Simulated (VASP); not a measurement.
Calculation: PBEsol GGA, VASP's PBE PAW potentials (set 64) (plane waves; VASP 6.6.1).

VASP input:

File KPOINTS:
```
kpoints
0
gamma
  4 5 5
```

**INCAR**
```
! general
SYSTEM               =  CdTe
PREC                 =  Accurate
ENCUT                =  500
LREAL                =  F
LASPH                =  T

! electronic loop
EDIFF                =  1E-6
NELM                 =  100
ALGO                 =  Normal
LMAXMIX              =  4

! smearing
ISMEAR               =  0
SIGMA                =  0.05

! functional
GGA                  =  PS

! ions
IBRION               =  2
NSW                  =  30
ISIF                 =  3
EDIFFG               =  -0.01

! output
LWAVE                =  F
LCHARG               =  F

! other
LATTICE_CONSTRAINTS  =  .FALSE. .FALSE. .TRUE.
```

File POSCAR:
```
CdTe
1
    6.2856000000     0.0000000000     0.0000000000
    0.0000000000     4.4445904400     0.0000000000
    0.0000000000     0.0000000000     4.7482849759
Cd Te
2 2
Direct
  0.0073152773   0.0000000000   0.0000000000
  0.5073152773   0.5000000000   0.5000000000
  0.2426847227   0.0000000000   0.5000000000
  0.7426847227   0.5000000000   0.0000000000
```

POTCAR, in this order: Cd Te (PBE.64 set). Program: vasp_std.

Output of the run:

**OSZICAR**
```
       N       E                     dE             d eps       ncg     rms          rms(c)
DAV:   1     0.222266621549E+03    0.22227E+03   -0.16232E+04  1188   0.139E+03
DAV:   2     0.829550773851E-01   -0.22218E+03   -0.21799E+03  1308   0.326E+02
DAV:   3    -0.112798589026E+02   -0.11363E+02   -0.11334E+02  1410   0.751E+01
DAV:   4    -0.114286592251E+02   -0.14880E+00   -0.14875E+00  1498   0.741E+00
DAV:   5    -0.114302553727E+02   -0.15961E-02   -0.15961E-02  1460   0.784E-01    0.842E+00
DAV:   6    -0.109433319291E+02    0.48692E+00   -0.12480E+00  1266   0.124E+01    0.672E+00
DAV:   7    -0.109110505417E+02    0.32281E-01   -0.39188E-01  1278   0.355E+00    0.258E+00
DAV:   8    -0.109082900074E+02    0.27605E-02   -0.34285E-02  1296   0.216E+00    0.826E-01
DAV:   9    -0.109082886562E+02    0.13511E-05   -0.33154E-03  1368   0.645E-01    0.241E-01
DAV:  10    -0.109082110403E+02    0.77616E-04   -0.59155E-04  1320   0.238E-01    0.774E-02
DAV:  11    -0.109082492909E+02   -0.38251E-04   -0.27605E-04  1272   0.144E-01    0.369E-02
DAV:  12    -0.109082430118E+02    0.62790E-05   -0.38208E-05  1398   0.654E-02    0.224E-02
DAV:  13    -0.109082446067E+02   -0.15949E-05   -0.14057E-05  1260   0.208E-02    0.304E-02
DAV:  14    -0.109082447230E+02   -0.11628E-06   -0.23903E-06  1116   0.110E-02
   1 F= -.10908245E+02 E0= -.10908245E+02  d E =-.109082E+02
```

OUTCAR:
```
------------------------ aborting loop because EDIFF is reached ----------------------------------------
  FORCE on cell =-STRESS in cart. coord.  units (eV):
  Direction    XX          YY          ZZ          XY          YZ          ZX
  --------------------------------------------------------------------------------------
  Total        1.3615824      2.1354916     -0.0121497      0.0000000      0.0000000      0.0000000
  in kB       16.4452039     25.7924845     -0.1467445      0.0000000      0.0000000      0.0000000
  external PRESSURE =      14.0303146 kB  Pullay stress =       0.0000000 kB
  volume of cell :      132.65
      direct lattice vectors                 reciprocal lattice vectors
     6.285600000  0.000000000  0.000000000     0.159093802  0.000000000  0.000000000
     0.000000000  4.444590440  0.000000000     0.000000000  0.224992609  0.000000000
     0.000000000  0.000000000  4.748284976     0.000000000  0.000000000  0.210602355
  FREE ENERGIE OF THE ION-ELECTRON SYSTEM (eV)
  ---------------------------------------------------
  free  energy   TOTEN  =       -10.9082447230 eV

  energy  without entropy=      -10.9082447230  energy(sigma->0) =      -10.90824472

 reached required accuracy - stopping structural energy minimisation
```
(Selected blocks of OUTCAR.)

The compound is CdTe in the zinc blende structure. This cell is a film held at an in-plane strain of -3 % and -3 %.
